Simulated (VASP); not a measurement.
All values below come from AM05 GGA, VASP's PBE PAW potentials (set 64) (plane waves; VASP).

VASP ran on this input.

**INCAR**
```
! general
SYSTEM  = InSb
PREC    = Accurate
ENCUT   = 520
LREAL   = .FALSE.   ! projection in real space or not
LASPH   = .TRUE.
ICHARG  = 11   ! fixed density

! electronic loop
EDIFF   = 1E-7   ! SCF stop (eV)
NELM    = 100   ! most electronic steps
ALGO    = Normal   ! blocked Davidson
LMAXMIX = 4   ! l cut-off of mixed one-centre charges

! smearing
ISMEAR  = 0
SIGMA   = 0.05

! functional
GGA     = AM

! output
LWAVE   = .FALSE.
LCHARG  = .FALSE.
LORBIT  = 11   ! lm-projected
```

**POSCAR**
```
InSb
1
    0.0000000000     3.2699371863     3.2699371863
    3.2699371863     0.0000000000     3.2699371863
    3.2699371863     3.2699371863     0.0000000000
In Sb
1 1
Direct
  1.0000000000   1.0000000000   1.0000000000
  0.2500000000   0.2500000000   0.2500000000
```

**KPOINTS**
```
k-points along high-symmetry lines
15
Line-mode
Reciprocal
  0.000000   0.000000   0.000000 ! GAMMA
 -0.500000  -0.500000   0.000000 ! X

 -0.500000  -0.500000   0.000000 ! X
 -0.375000  -0.375000   0.250000 ! U

 -0.375000  -0.000000   0.375000 ! K
  0.000000   0.000000   0.000000 ! GAMMA

  0.000000   0.000000   0.000000 ! GAMMA
  0.000000   0.000000   0.500000 ! L

  0.000000   0.000000   0.500000 ! L
 -0.500000  -0.250000   0.250000 ! W

 -0.500000  -0.250000   0.250000 ! W
 -0.500000  -0.500000   0.000000 ! X
```

POTCAR, in this order: In_d Sb (PBE.64 set). Program: vasp_std. Read from the step before: CHGCAR.

Output

OSZICAR:
```
       N       E                     dE             d eps       ncg     rms          rms(c)
DAV:   1     0.111741937899E+03    0.11174E+03   -0.81305E+03  2348   0.136E+03
DAV:   2     0.193434189288E+01   -0.10981E+03   -0.10733E+03  2425   0.308E+02
DAV:   3    -0.571360814934E+01   -0.76480E+01   -0.75489E+01  3080   0.881E+01
DAV:   4    -0.592666520903E+01   -0.21306E+00   -0.21220E+00  2866   0.171E+01
DAV:   5    -0.593557285615E+01   -0.89076E-02   -0.89068E-02  3474   0.287E+00
DAV:   6    -0.593572437934E+01   -0.15152E-03   -0.15152E-03  2874   0.365E-01
DAV:   7    -0.593573140922E+01   -0.70299E-05   -0.70302E-05  3545   0.704E-02
DAV:   8    -0.593573150424E+01   -0.95016E-07   -0.94609E-07  2869   0.886E-03
   1 F= -.59357315E+01 E0= -.59342001E+01  d E =-.306287E-02
```

### OUTCAR
```
 val. band max:        4.7416990636   @ k =   0.0000   0.0000   0.0000

 cond. band min:       4.9930747441   @ k =   0.0000   0.0000   0.0357



 k-point     1 :       0.0000    0.0000    0.0000
  band No.  band energies     occupation
      1      -9.7620      2.00000
      2      -9.7620      2.00000
      3      -9.7620      2.00000
      4      -9.6854      2.00000
      5      -9.6854      2.00000
      6      -5.8152      2.00000
      7       4.3569      2.00000
      8       4.7417      1.45134
      9       4.7417      1.45134
     10       4.7417      1.45134
     11       7.7016      0.00000
     12       7.7016      0.00000
     13       7.7016      0.00000

 k-point     2 :      -0.0357   -0.0357    0.0000
  band No.  band energies     occupation
      1      -9.7631      2.00000
      2      -9.7615      2.00000
      3      -9.7615      2.00000
      4      -9.6856      2.00000
      5      -9.6853      2.00000
      6      -5.8003      2.00000
      7       4.0011      2.00000
      8       4.6867      1.96892
      9       4.6867      1.96892
     10       5.0919      0.00000
     11       7.6455      0.00000
     12       7.7755      0.00000
     13       7.7755      0.00000

 k-point     3 :      -0.0714   -0.0714    0.0000
  band No.  band energies     occupation
      1      -9.7661      2.00000
      2      -9.7601      2.00000
      3      -9.7601      2.00000
      4      -9.6861      2.00000
      5      -9.6850      2.00000
      6      -5.7555      2.00000
      7       3.5054      2.00000
      8       4.5373      2.00000
      9       4.5373      2.00000
     10       5.5660      0.00000
     11       7.5003      0.00000
     12       7.9817      0.00000
     13       7.9817      0.00000

 k-point     4 :      -0.1071   -0.1071    0.0000
  band No.  band energies     occupation
      1      -9.7709      2.00000
      2      -9.7578      2.00000
      3      -9.7578      2.00000
      4      -9.6869      2.00000
...
```

The density is held fixed in this step, so its total energy and stress have no physical meaning. Unless said otherwise, spin-orbit coupling is left out, though it shifts the bands of the heavy elements here.

The compound is InSb in the zinc blende structure. It was relaxed first. The two band-edge lines in OUTCAR don't give a gap: the 18 electrons fill nine bands, and bands 9 and 10 touch at Γ (4.7417 eV), so the gap is zero at this level. VASP counts the partly filled band 10 at Γ as a valence state. Real InSb is a semiconductor with a small gap.
